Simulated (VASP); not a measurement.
Output of a VASP run:

OUTCAR:
```
 ion  position               nearest neighbor table
   1  0.250  0.250  0.167-  29 2.09  30 2.09  25 2.09  26 2.09  27 2.09  28 2.09   3 3.24   5 3.24
  LATTYP: Found a simple orthorhombic cell.
 ALAT       =     9.6520129455
 B/A-ratio  =     1.0005157753
 C/A-ratio  =     1.0058265582
 Subroutine PRICEL returns following result:
  LATTYP: Found a simple orthorhombic cell.
 ALAT       =     3.2360804173
 B/A-ratio  =     1.4913122823
 C/A-ratio  =     1.4920814642
 Subroutine GETGRP returns: Found  8 space group operations
The static configuration has the point symmetry C_2h.
 The point group associated with its full space group is D_2h.
The dynamic configuration has the point symmetry C_2h.
 Subroutine INISYM returns: Found  8 space group operations
 Subroutine IBZKPT returns following result:
 Found      1 irreducible k-points:

 Following reciprocal coordinates:
            Coordinates               Weight
  0.000000  0.000000  0.000000      1.000000
   k-points           NKPTS =      1   k-points in BZ     NKDIM =      1   number of bands    NBANDS=    230
   number of dos      NEDOS =    301   number of ions     NIONS =     72
   total plane-waves  NPLWV = 110592
   dimension x,y,z NGX =    48 NGY =   48 NGZ =   48
   dimension x,y,z NGXF=    96 NGYF=   96 NGZF=   96
   ions per type =              24  48
   PREC   = normal    normal or accurate (medium, high low for compatibility)
   ISTART =      0    job   : 0-new  1-cont  2-samecut
   ICHARG =      2    charge: 1-file 2-atom 10-const
   ISPIN  =      1    spin polarized calculation?
   LNONCOLLINEAR =      F non collinear calculations
   LSORBIT =      F    spin-orbit coupling
   INIWAV =      1    electr: 0-lowe 1-rand  2-diag
   ENCUT  =  400.0 eV  29.40 Ry    5.42 a.u.  15.74 15.75 15.83*2*pi/ulx,y,z
   NELM   =    100;   NELMIN=  4; NELMDL= -5     # of ELM steps
   EDIFF  = 0.1E-04   stopping-criterion for ELM
   LREAL  =      T    real-space projection
   NLSPLINE    = F    spline interpolate recip. space projectors
   LMAXMIX     =    4 max onsite mixed and CHGCAR
   VOSKOWN=      0    Vosko Wilk Nusair interpolation
   EDIFFG = -.3E-01   stopping-criterion for IOM
   NSW    =     20    number of steps for IOM
   NBLOCK =      1;   KBLOCK =     20    inner block; outer block
   IBRION =      2    ionic relax: 0-MD 1-quasi-New 2-CG
   NFREE  =      1    steps in history (QN), initial steepest desc. (CG)
   ISIF   =      2    stress and relaxation
   ISYM   =      2    0-nonsym 1-usesym 2-fastsym
   TEIN   =    0.0    initial temperature
   TEBEG  =    0.0;   TEEND  =   0.0 temperature during run
   SMASS  =  -3.00    Nose mass-parameter (am)
   PSTRESS=    0.0 pullay stress
   NELECT =     384.0000    total number of electrons
   EFERMI =   0.00;   METHOD = LEGACY
   ISMEAR =     0;   SIGMA  =   0.05  broadening in eV -4-tet -1-fermi 0-gaus
   IALGO  =     68    algorithm
   LDIAG  =      T    sub-space diagonalisation (order eigenvalues)
   IMIX   =      4    mixing-type and parameters
     AMIX     =   0.40;   BMIX     =  1.00
     AMIX_MAG =   1.60;   BMIX_MAG =  1.00
     AMIN     =   0.10
   GGA     = PE    functional components
   VOSKOWN =     0    Vosko Wilk Nusair interpolation
   LHFCALC =     F    Hartree Fock is set to
   LHFONE  =     F    Hartree Fock one center treatment
   AEXX    =    0.0000 exact exchange contribution
   IVDW    =     0    specifies the selected vdW correction
   LEPSILON=     F    determine dielectric tensor
   LRPA    =     F    only Hartree local field effects (RPA)
  energy-cutoff  :      400.00
  volume of cell :      904.90
      direct lattice vectors                 reciprocal lattice vectors
     9.652012945  0.000000000  0.000000000     0.103605331  0.000000000  0.000000000
     0.000000000  9.656991215  0.000000000     0.000000000  0.103551922  0.000000000
     0.000000000  0.000000000  9.708250960     0.000000000  0.000000000  0.103005166
 k-point     1 :   0.0000 0.0000 0.0000  plane waves:    8212
 maximum number of plane-waves:      8212
```

### OSZICAR
```
...
RMM:   4    -0.450317417716E+03   -0.29576E-03   -0.38348E-02   470   0.391E-01    0.104E-01
RMM:   5    -0.450318237011E+03   -0.81929E-03   -0.81173E-03   521   0.143E-01    0.666E-02
RMM:   6    -0.450318333003E+03   -0.95993E-04   -0.81831E-04   490   0.586E-02    0.292E-02
RMM:   7    -0.450318329714E+03    0.32896E-05   -0.15180E-04   443   0.242E-02    0.121E-02
RMM:   8    -0.450318334739E+03   -0.50255E-05   -0.42549E-05   342   0.128E-02
   6 F= -.45031833E+03 E0= -.45031833E+03  d E =-.641825E-01
       N       E                     dE             d eps       ncg     rms          rms(c)
DAV:   1    -0.450321511585E+03   -0.31819E-02   -0.78028E-01   504   0.215E+00    0.133E-01
RMM:   2    -0.450322791505E+03   -0.12799E-02   -0.13688E-02   460   0.260E-01    0.525E-02
RMM:   3    -0.450322880650E+03   -0.89145E-04   -0.11463E-03   472   0.728E-02    0.310E-02
RMM:   4    -0.450322885559E+03   -0.49092E-05   -0.21933E-04   468   0.295E-02    0.707E-03
RMM:   5    -0.450322890531E+03   -0.49716E-05   -0.41257E-05   326   0.108E-02
   7 F= -.45032289E+03 E0= -.45032289E+03  d E =-.455579E-02
       N       E                     dE             d eps       ncg     rms          rms(c)
DAV:   1    -0.450322867792E+03    0.17767E-04   -0.70255E+00   504   0.646E+00    0.396E-01
RMM:   2    -0.450334391216E+03   -0.11523E-01   -0.12318E-01   460   0.782E-01    0.158E-01
RMM:   3    -0.450335178624E+03   -0.78741E-03   -0.10493E-02   473   0.219E-01    0.938E-02
RMM:   4    -0.450335210852E+03   -0.32228E-04   -0.19766E-03   470   0.894E-02    0.221E-02
RMM:   5    -0.450335260346E+03   -0.49494E-04   -0.42994E-04   499   0.329E-02    0.111E-02
RMM:   6    -0.450335263723E+03   -0.33770E-05   -0.24559E-05   294   0.110E-02
   8 F= -.45033526E+03 E0= -.45033526E+03  d E =-.169290E-01
       N       E                     dE             d eps       ncg     rms          rms(c)
DAV:   1    -0.450304802025E+03    0.30458E-01   -0.28102E+01   492   0.129E+01    0.791E-01
RMM:   2    -0.450351037647E+03   -0.46236E-01   -0.49426E-01   460   0.157E+00    0.320E-01
RMM:   3    -0.450354131682E+03   -0.30940E-02   -0.41788E-02   472   0.439E-01    0.190E-01
RMM:   4    -0.450354276170E+03   -0.14449E-03   -0.82070E-03   470   0.181E-01    0.464E-02
RMM:   5    -0.450354470281E+03   -0.19411E-03   -0.17270E-03   527   0.665E-02    0.223E-02
RMM:   6    -0.450354484938E+03   -0.14657E-04   -0.11567E-04   428   0.219E-02    0.866E-03
RMM:   7    -0.450354488292E+03   -0.33540E-05   -0.20457E-05   286   0.955E-03
   9 F= -.45035449E+03 E0= -.45035449E+03  d E =-.361536E-01
       N       E                     dE             d eps       ncg     rms          rms(c)
DAV:   1    -0.450169793163E+03    0.18469E+00   -0.11233E+02   492   0.258E+01    0.159E+00
RMM:   2    -0.450357691708E+03   -0.18790E+00   -0.20134E+00   460   0.317E+00    0.650E-01
RMM:   3    -0.450369988083E+03   -0.12296E-01   -0.16848E-01   467   0.892E-01    0.393E-01
RMM:   4    -0.450370593013E+03   -0.60493E-03   -0.36063E-02   470   0.379E-01    0.105E-01
RMM:   5    -0.450371303060E+03   -0.71005E-03   -0.71147E-03   519   0.139E-01    0.576E-02
RMM:   6    -0.450371404424E+03   -0.10136E-03   -0.74287E-04   499   0.524E-02    0.247E-02
RMM:   7    -0.450371409530E+03   -0.51058E-05   -0.11630E-04   441   0.227E-02    0.956E-03
RMM:   8    -0.450371413409E+03   -0.38788E-05   -0.31945E-05   305   0.107E-02
  10 F= -.45037141E+03 E0= -.45037141E+03  d E =-.530787E-01
```

OUTCAR:
```
------------------------ aborting loop because EDIFF is reached ----------------------------------------
  FORCE on cell =-STRESS in cart. coord.  units (eV):
  Direction    XX          YY          ZZ          XY          YZ          ZX
  --------------------------------------------------------------------------------------
  Total      -32.2999936    -30.9157734    -26.6553051      0.0000000      0.0000000      0.0000000
  in kB      -57.1889722    -54.7381318    -47.1947308      0.0000000      0.0000000      0.0000000
  external PRESSURE =     -53.0406116 kB  Pullay stress =       0.0000000 kB
  volume of cell :      904.90
      direct lattice vectors                 reciprocal lattice vectors
     9.652012945  0.000000000  0.000000000     0.103605331  0.000000000  0.000000000
     0.000000000  9.656991215  0.000000000     0.000000000  0.103551922  0.000000000
     0.000000000  0.000000000  9.708250960     0.000000000  0.000000000  0.103005166
 POSITION                                       TOTAL-FORCE (eV/Angst)
 -----------------------------------------------------------------------------------
      2.41300      2.41425      1.61805        -0.000000      0.000000     -0.000000
      0.00000      0.00000      0.00000        -0.000000      0.000000     -0.000000
      2.41300      2.41425      4.85413        -0.000000      0.000000     -0.000000
      0.00000      0.00000      3.23608        -0.000000      0.000000     -0.000000
      2.41300      2.41425      8.09021        -0.000000      0.000000     -0.000000
      0.00000      0.00000      6.47217        -0.000000      0.000000     -0.000000
      2.41300      7.24274      1.61805        -0.000000      0.000000      0.000000
      0.00000      4.82850      0.00000        -0.000000      0.000000      0.000000
      2.41300      7.24274      4.85413        -0.000000      0.000000      0.000000
      0.00000      4.82850      3.23608        -0.000000      0.000000      0.000000
      2.41300      7.24274      8.09021        -0.000000      0.000000      0.000000
      0.00000      4.82850      6.47217        -0.000000      0.000000      0.000000
      7.23901      2.41425      1.61805        -0.000000      0.000000     -0.000000
      4.82601      0.00000      0.00000        -0.000000      0.000000      0.000000
      7.23901      2.41425      4.85413        -0.000000      0.000000     -0.000000
      4.82601      0.00000      3.23608        -0.000000      0.000000     -0.000000
      7.23901      2.41425      8.09021        -0.000000      0.000000     -0.000000
      4.82601      0.00000      6.47217        -0.000000      0.000000      0.000000
      7.23901      7.24274      1.61805        -0.000000      0.000000     -0.000000
      4.82601      4.82850      0.00000        -0.000000      0.000000      0.000000
      7.23901      7.24274      4.85413        -0.000000      0.000000      0.000000
      4.82601      4.82850      3.23608        -0.000000      0.000000      0.000000
      7.23901      7.24274      8.09021        -0.000000      0.000000      0.000000
      4.82601      4.82850      6.47217        -0.000000      0.000000     -0.000000
      1.46486      1.49313      0.00000         0.016372      0.007094      0.000000
      3.36115      3.33537      0.00000        -0.016372     -0.007094     -0.000000
      3.87786      0.92112      1.61805         0.016372     -0.007094     -0.000000
      0.94814      3.90738      1.61805        -0.016372      0.007094     -0.000000
      1.46486      1.49313      3.23608         0.016372      0.007094      0.000000
      3.36115      3.33537      3.23608        -0.016372     -0.007094      0.000000
      3.87786      0.92112      4.85413         0.016372     -0.007094      0.000000
      0.94814      3.90738      4.85413        -0.016372      0.007094     -0.000000
      1.46486      1.49313      6.47217         0.016372      0.007094     -0.000000
      3.36115      3.33537      6.47217        -0.016372     -0.007094     -0.000000
      3.87786      0.92112      8.09021         0.016372     -0.007094      0.000000
      0.94814      3.90738      8.09021        -0.016372      0.007094      0.000000
      1.46486      6.32162      0.00000         0.016372      0.007094      0.000000
      3.36115      8.16386      9.70825        -0.016372     -0.007094     -0.000000
      3.87786      5.74962      1.61805         0.016372     -0.007094      0.000000
      0.94814      8.73587      1.61805        -0.016372      0.007094      0.000000
      1.46486      6.32162      3.23608         0.016372      0.007094     -0.000000
      3.36115      8.16386      3.23608        -0.016372     -0.007094     -0.000000
      3.87786      5.74962      4.85413         0.016372     -0.007094     -0.000000
      0.94814      8.73587      4.85413        -0.016372      0.007094      0.000000
      1.46486      6.32162      6.47217         0.016372      0.007094     -0.000000
      3.36115      8.16386      6.47217        -0.016372     -0.007094      0.000000
      3.87786      5.74962      8.09021         0.016372     -0.007094     -0.000000
      0.94814      8.73587      8.09021        -0.016372      0.007094     -0.000000
      6.29087      1.49313      9.70825         0.016372      0.007094      0.000000
      8.18715      3.33537      9.70825        -0.016372     -0.007094     -0.000000
      8.70387      0.92112      1.61805         0.016372     -0.007094      0.000000
      5.77415      3.90738      1.61805        -0.016372      0.007094      0.000000
      6.29087      1.49313      3.23608         0.016372      0.007094      0.000000
      8.18715      3.33537      3.23608        -0.016372     -0.007094     -0.000000
      8.70387      0.92112      4.85413         0.016372     -0.007094     -0.000000
      5.77415      3.90738      4.85413        -0.016372      0.007094      0.000000
...
```
(Selected blocks of OUTCAR.)

**POSCAR**
```
Sn24O48
1
    9.6520129455     0.0000000000     0.0000000000
    0.0000000000     9.6569912149     0.0000000000
    0.0000000000     0.0000000000     9.7082509602
Sn O
24 48
Direct
  0.2500000000   0.2500000000   0.1666670000
  0.0000000000   0.0000000000   0.0000000000
  0.2500000000   0.2500000000   0.5000000000
  0.0000000000   0.0000000000   0.3333330000
  0.2500000000   0.2500000000   0.8333330000
  0.0000000000   0.0000000000   0.6666670000
  0.2500000000   0.7500000000   0.1666670000
  0.0000000000   0.5000000000   0.0000000000
  0.2500000000   0.7500000000   0.5000000000
  0.0000000000   0.5000000000   0.3333330000
  0.2500000000   0.7500000000   0.8333330000
  0.0000000000   0.5000000000   0.6666670000
  0.7500000000   0.2500000000   0.1666670000
  0.5000000000   0.0000000000   0.0000000000
  0.7500000000   0.2500000000   0.5000000000
  0.5000000000   0.0000000000   0.3333330000
  0.7500000000   0.2500000000   0.8333330000
  0.5000000000   0.0000000000   0.6666670000
  0.7500000000   0.7500000000   0.1666670000
  0.5000000000   0.5000000000   0.0000000000
  0.7500000000   0.7500000000   0.5000000000
  0.5000000000   0.5000000000   0.3333330000
  0.7500000000   0.7500000000   0.8333330000
  0.5000000000   0.5000000000   0.6666670000
  0.1459250000   0.1605200000   0.0000000000
  0.3540750000   0.3394800000   0.0000000000
  0.3959250000   0.0894800000   0.1666670000
  0.1040750000   0.4105200000   0.1666670000
  0.1459250000   0.1605200000   0.3333330000
  0.3540750000   0.3394800000   0.3333330000
  0.3959250000   0.0894800000   0.5000000000
  0.1040750000   0.4105200000   0.5000000000
  0.1459250000   0.1605200000   0.6666670000
  0.3540750000   0.3394800000   0.6666670000
  0.3959250000   0.0894800000   0.8333330000
  0.1040750000   0.4105200000   0.8333330000
  0.1459250000   0.6605200000   0.0000000000
  0.3540750000   0.8394800000   0.0000000000
  0.3959250000   0.5894800000   0.1666670000
  0.1040750000   0.9105200000   0.1666670000
  0.1459250000   0.6605200000   0.3333330000
  0.3540750000   0.8394800000   0.3333330000
  0.3959250000   0.5894800000   0.5000000000
  0.1040750000   0.9105200000   0.5000000000
  0.1459250000   0.6605200000   0.6666670000
  0.3540750000   0.8394800000   0.6666670000
  0.3959250000   0.5894800000   0.8333330000
  0.1040750000   0.9105200000   0.8333330000
  0.6459250000   0.1605200000   0.0000000000
  0.8540750000   0.3394800000   0.0000000000
  0.8959250000   0.0894800000   0.1666670000
  0.6040750000   0.4105200000   0.1666670000
  0.6459250000   0.1605200000   0.3333330000
  0.8540750000   0.3394800000   0.3333330000
  0.8959250000   0.0894800000   0.5000000000
  0.6040750000   0.4105200000   0.5000000000
  0.6459250000   0.1605200000   0.6666670000
  0.8540750000   0.3394800000   0.6666670000
  0.8959250000   0.0894800000   0.8333330000
  0.6040750000   0.4105200000   0.8333330000
  0.6459250000   0.6605200000   0.0000000000
  0.8540750000   0.8394800000   0.0000000000
  0.8959250000   0.5894800000   0.1666670000
  0.6040750000   0.9105200000   0.1666670000
  0.6459250000   0.6605200000   0.3333330000
  0.8540750000   0.8394800000   0.3333330000
  0.8959250000   0.5894800000   0.5000000000
  0.6040750000   0.9105200000   0.5000000000
  0.6459250000   0.6605200000   0.6666670000
  0.8540750000   0.8394800000   0.6666670000
  0.8959250000   0.5894800000   0.8333330000
  0.6040750000   0.9105200000   0.8333330000
```

### Question
Write an INCAR and KPOINTS that could have produced this output.

### Answer
Several could match; the one computed here: the input of the run itself, PBE GGA, plane waves, VASP's PBE PAW potentials (set 64).

### KPOINTS
```
Automatic mesh
0
Gamma
1 1 1
0 0 0
```

INCAR:
```
SYSTEM = Sn24O48
PREC = Normal
ENCUT = 400
EDIFF = 1E-5
NELM = 100
ALGO = Fast
LREAL = Auto
LASPH = .TRUE.
ISMEAR = 0
SIGMA = 0.05
GGA = PE
LMAXMIX = 4
LWAVE = .TRUE.
LCHARG = .FALSE.
NELMIN = 4
SYMPREC = 1E-4
IBRION = 2
ISIF = 2
NSW = 20
EDIFFG = -0.03
```

POTCAR, in this order: Sn O (PBE.64 set). Program: vasp_gam.

At this cut-off the stress carries a Pulay error, which pulls relaxed volumes low. The supercell is sampled at Γ alone, which is coarse: total energies, pressure and levels can be off, energies of defects by several tenths of an eV.

The cell is a supercell, built from a database entry that may be metastable or hypothetical.
